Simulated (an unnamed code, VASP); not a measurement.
## Cross-check of GeS between VASP and the unnamed code

Wanted: the spread between two codes on one cell, functional and k mesh. Of the first pair: The structure shown is the start of the unnamed-code relaxation below; VASP solves that cell, so the two are compared at the walk's first step.

Method: plane waves, with VASP 6.6.1 beside it; PBE with D3(BJ), in the unnamed code.

## Step 1: Set-up

The cell holds 4 atoms: 2 Ge and 2 S. Its edges and angles: a = 4.300 Å, b = 3.640 Å, c = 32.600 Å, α = 90.0°, β = 90.0°, γ = 90.0°. Vacuum lies along c.

## Step 2: unnamed code: relaxation, PBE with D3(BJ)

The unnamed code runs on its default PAW (the set named soft_2) files.

The two programs are compared at the cell with which this relaxation starts, whose forces are those of its first step.

Contents of input.yaml:

```yaml
crystal:
  lattice:
    - [4.3, 0.0, 0.0]
    - [0.0, 3.64, 0.0]
    - [0.0, 0.0, 32.6]
  atoms:
    - { symbol: Ge, position: [0.128, 0.25, 0.4588907975] }
    - { symbol: Ge, position: [0.628, 0.75, 0.5411092025] }
    - { symbol: S, position: [0.498, 0.75, 0.4682046012] }
    - { symbol: S, position: [0.998, 0.25, 0.5317953988] }
  periodic: [true, true, false]
kpoints:
  mp_grid: { grid: [6, 6, 1] }
hamiltonian:
  xc: pbe
  dispersion: d3bj
scf:
  occupations: { method: fermi_dirac, width: 0.02 }
relax:
  f_tol: 0.01
  max_steps: 100
  cell: {}
```

On the command line:

```sh
> dft run input.yaml --threads 3 --pin off --max-ram 92160MiB --backend cuda --events-out ev --progress --plain --runs-dir out --devices 1 --max-vram 13GiB
```

Numbers of over 12 decimals in the logs are rounded to 6 here.

The log of the run:

```text
GPUs: using 1 of 1 available (devices: 1).
Engine: dft, x86_64-unknown-linux-gnu
Pseudopotentials: kind: paw
Pseudopotential: Ge, paw, valence charge 14, recommended cutoff 420 eV (normal), Ge.paw
Pseudopotential: S, paw, valence charge 6, recommended cutoff 420 eV (normal), S.paw
Functional definition: PBE
  parameter kappa = 0.804
  parameter beta = 0.066725
  exchange = pbe_x(kappa = kappa, mu = beta*pi^2/3)
  correlation = pbe_c(beta = beta)
device memory: the entry about to start is reckoned to put 2.7 GiB on a device that reports 52.1 GiB free (of which the cap on the GPU budget leaves the run 13.0 GiB)
GPU FFT provider: cuFFT
GPU libraries: cuBLAS 13.8.2, cuFFT 12.4.0, cuSOLVER 12.3.4
Crystal: 4 atoms, lattice volume = 510.255 Å³
Basis set: ecut = 420 eV, 10003 PW (Γ), exchange–correlation on 60×50×450 points (8 copies of the dense FFT grid, shifted against one another)
Bands: 24, of which v1, the nominal top of the filled ones, is band 20 counted from 1 (19 counted from 0)
Symmetry: 4 space group operations
Space group: Pmn21 (ITA 31), of the structure as read, at distance tolerance 8.0e-5 Å
k-points: 16 of 36 (time reversal used)
Non-local potential: Ge, projectors of the file, l = 0: 2, l = 1: 2, l = 2: 3, l = 3: 1
Non-local potential: S, projectors of the file, l = 0: 2, l = 1: 2, l = 2: 2
PAW form: soft (Blöchl's): semilocal exchange-correlation on the pseudo side does not see the compensation charge
PAW one-centre angular grid: Ge, 590 points (default); XC on 64 Gauss nodes
PAW one-centre angular grid: S, 110 points (default); XC on 64 Gauss nodes
Initial density: superposition of atomic densities (neutral atoms: chi_scale 0, normalization atom), corrected by the library's trained network
Initial wavefunctions: pseudopotential atomic-orbital guess
GPU buffer pool allocated for 168750 grid points (all kernels)
GPU transforms: local potential and band sums: pruned to the plane-wave sphere, on 30×25×225
Functional: x = pbe(κ = 0.804, μ = 0.219515), c = pbe(β = 0.066725)
SCF iter   1: F=—  HF=-10395.889758 eV  |F-HF|=—  |Δ(HF+E_count)|=         —  Δρ=9.32e-4  dr2=7.03e-3  ethr=1.77e-3  ⟨swp⟩=10.5  Hψ=2257  notcnv=0
preconditioner: auto → Resta (q_TF=auto, 1.785 Å⁻¹)  ε∞=1.7  [insulator: Δε(μ)=1.463 eV  Ē_g=8.706 eV  σ=0.020 eV  W_gap=1.00  n_scr=50 (ndim 8)  ℏωp=7.4 eV  f_vac=0.792  D(μ)=0.00/eV (n_scr^D=0)  ε∞_Penn≈1.7  vacuum switching on, ρ_ref=5.5e-3 e/Å³]
SCF iter   2: F=—  HF=-10395.889180 eV  |F-HF|=—  |Δ(HF+E_count)|=   5.78e-4  Δρ=3.97e-4  dr2=1.15e-3  ethr=1.76e-5  ⟨swp⟩=3.3  Hψ=1106  notcnv=0
SCF iter   3: F=—  HF=-10395.889591 eV  |F-HF|=—  |Δ(HF+E_count)|=   4.11e-4  Δρ=1.70e-4  dr2=2.54e-4  ethr=2.88e-6  ⟨swp⟩=3.8  Hψ=908  notcnv=0
SCF iter   4: F=—  HF=-10395.889608 eV  |F-HF|=—  |Δ(HF+E_count)|=   1.62e-5  Δρ=5.23e-5  dr2=2.33e-5  ethr=6.35e-7  ⟨swp⟩=3.1  Hψ=828  notcnv=0
SCF iter   5: F=—  HF=-10395.889688 eV  |F-HF|=—  |Δ(HF+E_count)|=   8.03e-5  Δρ=1.44e-5  dr2=1.14e-6  ethr=5.82e-8  ⟨swp⟩=3.0  Hψ=623  notcnv=0
SCF iter   6: F=—  HF=-10395.889688 eV  |F-HF|=—  |Δ(HF+E_count)|=   3.36e-7  Δρ=6.14e-6  dr2=1.00e-7  ethr=2.86e-9  ⟨swp⟩=2.8  Hψ=746  notcnv=0
SCF iter   7: F=-10395.889688 eV  HF=-10395.889688 eV  |F-HF|=2.02e-8  |Δ(HF+E_count)|=   1.08e-7  Δρ=1.27e-6  dr2=1.11e-8  ethr=2.50e-10  ⟨swp⟩=5.8  Hψ=1613  notcnv=0
SCF 1 converged in 7 iterations: F = -10395.889688 eV  dr2 = 1.11e-8
  greatest PAW one-centre occupation: 0.998 electrons in one spin orbital (limit 2), on the Ge atom at site 1 (counted from 0), in its partial waves of l = 2
relax step   1: F+E_penalty+E_count = -10395.88968836 eV  Δ(F+E_penalty+E_count) = +0.000e0 eV  max|allowed force component| = 1.784e-1 eV/Å  Δτ_max = 0.0000 Å  P = +0.620 N/m  Ω = 510.255 Å³  fix = [c, alpha, beta]  reactions: c +0.000 N/m  (7 SCF iters, dr2 threshold 1.00e-7 eV, accepted)
[...]
relax step   6: F+E_penalty+E_count = -10395.90722772 eV  Δ(F+E_penalty+E_count) = -5.862e-4 eV  max|allowed force component| = 1.085e-2 eV/Å  Δτ_max = 0.0029 Å  P = +0.075 N/m  Ω = 514.268 Å³  energy of the carried Pulay correction = -7.869e-5 eV  fix = [c, alpha, beta]  reactions: c +0.000 N/m  (5 SCF iters, dr2 threshold 6.41e-8 eV, accepted)
[...]
relax step   7: F+E_penalty+E_count = -10395.90744350 eV  Δ(F+E_penalty+E_count) = -2.158e-4 eV  max|allowed force component| = 8.807e-4 eV/Å  Δτ_max = 0.0032 Å  P = -0.001 N/m  Ω = 514.539 Å³  energy of the carried Pulay correction = -8.396e-5 eV  fix = [c, alpha, beta]  reactions: c +0.000 N/m  (5 SCF iters, dr2 threshold 2.21e-8 eV, accepted)
[...]
relax step   8: F+E_penalty+E_count = -10395.90752638 eV  Δ(F+E_penalty+E_count) = -8.287e-5 eV  max|allowed force component| = 8.815e-4 eV/Å  Δτ_max = 0.0000 Å  P = -0.001 N/m  Ω = 514.539 Å³  fix = [c, alpha, beta]  reactions: c +0.000 N/m  stress off target by 2.26e-2 N/m on what of the cell is left free  SCF on the basis re-selected at this cell (its energy is not comparable with the rows above)  (7 SCF iters)
basis re-selected at this cell: Δ(F+E_penalty+E_count) = -8.287e-5 eV, ΔP = +0.000 N/m vs the last step (what re-selecting the basis moved, of the pressure what is left beyond the Pulay correction that the steps carried, after the strain that the cell walked since its last selection, with what the two solves' SCF thresholds leave and, on support functions, any second-order correction that the steps lacked; it is no m [...]
SCF converged after 7 iterations
Free energy (F): -10395.907526 eV
Harris-Foulkes:  -10395.907526 eV  (|F-HF|=7.06e-10)
Internal energy: -10395.907526 eV  (E = F + TS)
E sigma→0 (E₀):  -10395.907526 eV
Fermi energy:    -4.066941 eV
--- Per-component energies (eV) ---
  E_band       = -788.942142
  E_kinetic    = 431.036848
  E_local      = -66206.475468  (includes V_loc(G=0)·N_el)
  E_nonlocal   = 885.455916
  E_hartree    = 32509.834962
  E_xc         = -343.915020
  E_vxc        = -301.538709  (∫ρ·V_xc dr)
  E_paw        = -5230.226459  (= ΣΔE_a)
  E_vpaw       = -617.091667  (= ΣTr[D̂ρ^β])
  E_aug_tail   = 0.000600  (compensation charges beyond the density's cutoff)
  E_ewald      = 27559.262521
  E_disp       = -0.881427  (pairwise vdW)
  E_smearing   = -0.000000  (= −TS)
  E_closure    = 0.000000  (closes the sum)
  Σ components = -10395.907526   (vs F -10395.907526, Δ=0.00e0)
--- Forces (eV/Å), atoms counted from 1 ---
  atom   1  Ge     0.00088183     0.00000000     0.00082461
  atom   2  Ge     0.00088183     0.00000000    -0.00082461
  atom   3  S     -0.00088126     0.00000000     0.00015322
  atom   4  S     -0.00088126     0.00000000    -0.00015322
  max |Σ_I F_I| component: 1.15e-6 eV/Å
--- 2D stress c σ (N/m, compression-positive) ---
       -0.022570      -0.000000       0.000000
       -0.000000       0.020482       0.000000
        0.000000       0.000000       0.000000
  P = ½ c Tr σ = -0.0010 N/m
--- Band table (eV; the first three rows and the last of 16) ---
  k-point 0: bands = [... 16 lower, -7.9863, -6.6023, -6.5463, -5.0123, -3.1948, -1.9721 (-1.9721°), -1.2586, -0.5628]
  k-point 1: bands = [... 16 lower, -8.0394, -6.8596, -6.1454, -5.1720, -2.9719, -1.9114, -1.1245, -0.9491]
  k-point 2: bands = [... 16 lower, -7.5541, -6.9051, -5.7414, -5.6682, -3.1629, -2.2938, -2.0602, -1.7874]
  k-point 15: bands = [... 16 lower, -8.6009, -8.6009, -6.2996, -6.2996, -1.3082, -1.3082, 0.0412, 0.0412]
  ° read free of the cell's end (the report's vacuum.weakly_bound_levels)
--- Relaxed structure (7 steps of the walk, 7 accepted, 1 SCFs on fresh bases) ---
  F+E_penalty+E_count = -10395.90752638 eV   max|allowed force component| = 8.815e-4 eV/Å   (the final SCF, on the basis selected at the relaxed cell)
  cell:  # Å, volume = 514.5386 Å³
    - [4.277502, 0.0, 0.0]
    - [0.0, 3.689862, 0.0]
    - [0.0, 0.0, 32.6]
  atoms:
    - { symbol: Ge, position: [0.120444, 0.25, 0.460873] }
    - { symbol: Ge, position: [0.620444, 0.75, 0.539127] }
    - { symbol: S, position: [0.505556, 0.75, 0.466800] }
    - { symbol: S, position: [1.005556, 0.25, 0.533200] }
```

Wall time 13 s (1 × NVIDIA H100 80GB HBM3 (shared by up to 6 runs) with 3 threads of AMD EPYC 7R13 (Zen 3), shared host); peak memory 1.1 GiB.

## Step 3: VASP: single point, PBE with D3(BJ), start cell, pair 1

The same cell, functional, mesh and smearing now go to VASP, with its own data sets.

Lines of VASP's logs that name or quote its potential files are left out.

Contents of INCAR:

```
SYSTEM = GeS
PREC = Accurate
ENCUT = 410
EDIFF = 1E-06
NELM = 120
ISMEAR = -1
SIGMA = 0.02
LREAL = .FALSE.
ALGO = Normal
GGA = PE
IVDW = 12
NBANDS = 26
LORBIT = 11
LWAVE = .FALSE.
LCHARG = .FALSE.
ISIF = 2
LDIPOL = .TRUE.
IDIPOL = 3
DIPOL = 0.5 0.5 0.5
LVHAR = .TRUE.
LASPH = .TRUE.
GGA_COMPAT = .FALSE.
EFERMI = MIDGAP
NELMDL = -8
KPAR = 2
```

Contents of POSCAR:

```
GeS
1.0
    4.3000000000      0.0000000000      0.0000000000
    0.0000000000      3.6400000000      0.0000000000
    0.0000000000      0.0000000000     32.6000000000
Ge S
2 2
Direct
    0.1280000000      0.2500000000      0.4588907975
    0.6280000000      0.7500000000      0.5411092025
    0.4980000000      0.7500000000      0.4682046012
    0.9980000000      0.2500000000      0.5317953988
```

Contents of KPOINTS:

```
Automatic mesh
0
Gamma
6 6 1
0 0 0
```

PAW data sets: Ge_d and S (PBE family, release 64).

On the command line:

```sh
> mpirun -np 2 vasp_std
```

The log of the run:

```text
[banner, memory and clock lines left out]
running    2 mpi-ranks, on    1 nodes
 distrk:  each k-point on    1 cores,    2 groups
 distr:  one band on    1 cores,    1 groups

 POSCAR found type information on POSCAR GeS
 POSCAR found :  2 types and       4 ions
 LDA part: xc-table for (Slater+PW92), standard interpolation
 POSCAR, INCAR and KPOINTS ok, starting setup
 FFT: planning ... GRIDC
 FFT: planning ... GRID_SOFT
 FFT: planning ... GRID
 WAVECAR not read
 entering main loop
       N       E                     dE             d eps       ncg     rms          rms(c)
DAV:   1     0.270992602407E+03    0.27099E+03   -0.16362E+04   968   0.124E+03
DAV:   2     0.253007356198E+02   -0.24569E+03   -0.24098E+03  1132   0.261E+02
DAV:   3    -0.171120699131E+02   -0.42413E+02   -0.42216E+02  1218   0.124E+02
DAV:   4    -0.186237390621E+02   -0.15117E+01   -0.15075E+01  1040   0.296E+01
DAV:   5    -0.186734711824E+02   -0.49732E-01   -0.49650E-01  1290   0.541E+00
DAV:   6    -0.186745876199E+02   -0.11164E-02   -0.11162E-02  1232   0.655E-01
DAV:   7    -0.186746270675E+02   -0.39448E-04   -0.39447E-04  1330   0.108E-01
DAV:   8    -0.186746284818E+02   -0.14143E-05   -0.14143E-05  1252   0.203E-02    0.893E+00
DAV:   9    -0.181896986077E+02    0.48493E+00   -0.14047E+00  1132   0.633E+00    0.600E+00
DAV:  10    -0.181726425465E+02    0.17056E-01   -0.38148E-01  1134   0.294E+00    0.114E+00
DAV:  11    -0.181602240614E+02    0.12418E-01   -0.68379E-02  1102   0.172E+00    0.292E-01
DAV:  12    -0.181576980724E+02    0.25260E-02   -0.83039E-03  1036   0.649E-01    0.132E-01
DAV:  13    -0.181574610674E+02    0.23701E-03   -0.53863E-04  1192   0.138E-01    0.644E-02
DAV:  14    -0.181567633308E+02    0.69774E-03   -0.65497E-04  1070   0.917E-02    0.272E-02
[...]
DAV:  19    -0.181577845603E+02   -0.74200E-04   -0.19210E-06   858   0.657E-03    0.327E-03
DAV:  20    -0.181578992920E+02   -0.11473E-03   -0.25132E-06   762   0.642E-03    0.244E-03
DAV:  21    -0.181579360689E+02   -0.36777E-04   -0.17270E-06   784   0.427E-03    0.204E-03
DAV:  22    -0.181579524359E+02   -0.16367E-04   -0.51460E-07   714   0.342E-03    0.112E-03
DAV:  23    -0.181579602852E+02   -0.78493E-05   -0.25150E-07   720   0.193E-03    0.795E-04
DAV:  24    -0.181579636567E+02   -0.33715E-05   -0.11656E-07   712   0.149E-03    0.469E-04
DAV:  25    -0.181579648986E+02   -0.12419E-05   -0.28351E-08   686   0.857E-04    0.241E-04
DAV:  26    -0.181579654534E+02   -0.55485E-06   -0.14042E-08   664   0.666E-04
   1 F= -.19045401E+02 E0= -.19045401E+02  d E =-.174961E-16
```

From OUTCAR (step 3):

```text
ion  position               nearest neighbor table
   1  0.128  0.250  0.459-   3 2.44   3 2.44   4 2.44
   2  0.628  0.750  0.541-   4 2.44   4 2.44   3 2.44
   3  0.498  0.750  0.468-   1 2.44   1 2.44   2 2.44
   4  0.998  0.250  0.532-   2 2.44   2 2.44   1 2.44

  LATTYP: Found a simple orthorhombic cell.
 ALAT       =     3.6400000000
 B/A-ratio  =     1.1813186813
 C/A-ratio  =     8.9560439560

 Subroutine GETGRP returns: Found  4 space group operations
 (whereof  1 operations were pure point group operations)

The static configuration has the point symmetry C_1 .
 The point group associated with its full space group is C_2v.

 Found     16 irreducible k-points:

   k-points           NKPTS =     16   k-points in BZ     NKDIM =     16   number of bands    NBANDS=     26

   dimension x,y,z NGX =    28 NGY =   24 NGZ =  216
   dimension x,y,z NGXF=    56 NGYF=   48 NGZF=  432

   ENCUT  =  410.0 eV  30.13 Ry    5.49 a.u.   7.10  6.01 53.82*2*pi/ulx,y,z

   NELECT =      40.0000    total number of electrons

 k-points in reciprocal lattice and weights: Automatic mesh
   0.00000000  0.00000000  0.00000000       0.028
   0.16666667  0.00000000  0.00000000       0.056
   0.33333333  0.00000000  0.00000000       0.056
   0.50000000  0.00000000  0.00000000       0.028
   0.00000000  0.16666667  0.00000000       0.056
   0.16666667  0.16666667  0.00000000       0.111
   0.33333333  0.16666667  0.00000000       0.111
   0.50000000  0.16666667  0.00000000       0.056
   0.00000000  0.33333333  0.00000000       0.056
[...]
0.33333333  0.50000000  0.00000000       0.056
   0.50000000  0.50000000  0.00000000       0.028

 dipolmoment           0.000000      0.000000     -0.000000 electrons x Angstroem

 average (electrostatic) potential at core
       1 -82.1663       2 -82.1663       3 -94.6126       4 -94.6126

 E-fermi :  -2.5484

 k-point     1 :       0.0000    0.0000    0.0000
  band No.  band energies     occupation
    ...
     16      -6.8523      2.00000
     17      -6.3901      2.00000
     18      -4.9968      2.00000
     19      -4.9477      2.00000
     20      -3.2712      2.00000
     21      -1.8256      0.00000
     22      -0.4907      0.00000
     23       0.2127      0.00000
     24       0.9000      0.00000
     25       1.2994      0.00000
    ...

 k-point     2 :       0.1667    0.0000    0.0000
  band No.  band energies     occupation
    ...
     16      -6.3557      2.00000
     17      -6.2569      2.00000
     18      -5.0044      2.00000
     19      -4.3037      2.00000
     20      -3.7015      2.00000
     21      -1.4776      0.00000
     22      -0.3298      0.00000
     23      -0.3074      0.00000
     24       0.8709      0.00000
     25       1.0954      0.00000
    ...

 k-point     3 :       0.3333    0.0000    0.0000
  band No.  band energies     occupation
    ...
     16      -5.8971      2.00000
     17      -5.5455      2.00000
     18      -5.1140      2.00000
     19      -4.3164      2.00000
     20      -3.3775      2.00000
     21      -1.2259      0.00000
     22      -0.7968      0.00000
     23      -0.1868      0.00000
     24       0.3404      0.00000
     25       1.2447      0.00000
    ...

 Edisp (eV)   -0.88744

  Total       0.59861     0.37364    -0.58667     0.00000     0.00000     0.00000
  in kB       1.87961     1.17321    -1.84213     0.00000     0.00000     0.00000
  external pressure =        0.40 kB  Pullay stress =        0.00 kB

  energy-cutoff  :      410.00
  volume of cell :      510.26
      direct lattice vectors                 reciprocal lattice vectors
     4.300000000  0.000000000  0.000000000     0.232558140  0.000000000  0.000000000
     0.000000000  3.640000000  0.000000000     0.000000000  0.274725275  0.000000000
     0.000000000  0.000000000 32.600000000     0.000000000  0.000000000  0.030674847

 POSITION                                       TOTAL-FORCE (eV/Angst)
 -----------------------------------------------------------------------------------
      0.55040      0.91000     14.95984        -0.182594     -0.000000      0.116431
      2.70040      2.73000     17.64016        -0.182594     -0.000000     -0.116431
      2.14140      2.73000     15.26347         0.182594      0.000000      0.067594
      4.29140      0.91000     17.33653         0.182594      0.000000     -0.067594
 -----------------------------------------------------------------------------------
    total drift:                                0.003469      0.000000      0.000059

  FREE ENERGIE OF THE ION-ELECTRON SYSTEM (eV)
  ---------------------------------------------------
  free  energy   TOTEN  =       -19.0454005559 eV

  energy  without entropy=      -19.0454005559  energy(sigma->0) =      -19.04540056

 vacuum level on the upper side and lower side of the slab         1.558         1.558

 total charge
# of ion       s       p       d       tot
------------------------------------------
    1        1.313   0.812  10.034  12.159
    2        1.313   0.812  10.034  12.159
    3        1.351   2.350   0.000   3.701
    4        1.351   2.350   0.000   3.701
--------------------------------------------------
tot          5.329   6.323  20.068  31.720

[... 3 further parts left out ...]
```

## Step 4: Comparison

Known differences besides the potentials themselves: the unnamed code cuts the interaction across the vacuum, VASP repeats the sheet with a dipole correction (LDIPOL); the cutoff is 420 eV in the unnamed code and 410 eV in VASP. Total energies have different zeros and are not compared.

Forces (eV/Å; atoms numbered as in POSCAR):

```tsv
atom	unnamed code x, y, z	VASP x, y, z
Ge1	-0.178, 0.000, 0.118	-0.183, 0.000, 0.116
Ge2	-0.178, 0.000, -0.118	-0.183, 0.000, -0.116
S3	0.178, 0.000, 0.069	0.183, 0.000, 0.068
S4	0.178, 0.000, -0.069	0.183, 0.000, -0.068
```

The forces differ by 2.6 meV/Å r.m.s., which is 2.2 % of the r.m.s. force of 0.119 eV/Å (both taken over all components). Where the cell holds vacuum, a pressure given here is an average over it and none of the material.

## Step 5: unnamed code: relaxation, PBE with D3(BJ)

This run makes the geometry at which the two programs are then compared.

The structure compared here is the end of the unnamed-code relaxation.

This is the run of step 2 again, met here at its other cell.

(Continued in part 2 of 2.)

[Lines on the potential files, build, host, timing and source positions are cut from VASP's logs without a mark.]

[Logs are printed without paths, hosts, clocks, repeated set-up lines and the standing remarks that a program may print on its own settings, such as how far it seeks lower states.]

[Hosts, paths, dates, database ids (printed as entryN), source tags and the programs' standing remarks are cut or masked in the printed files.]

[VASP runs that did not converge can be left out without a line of their own.]
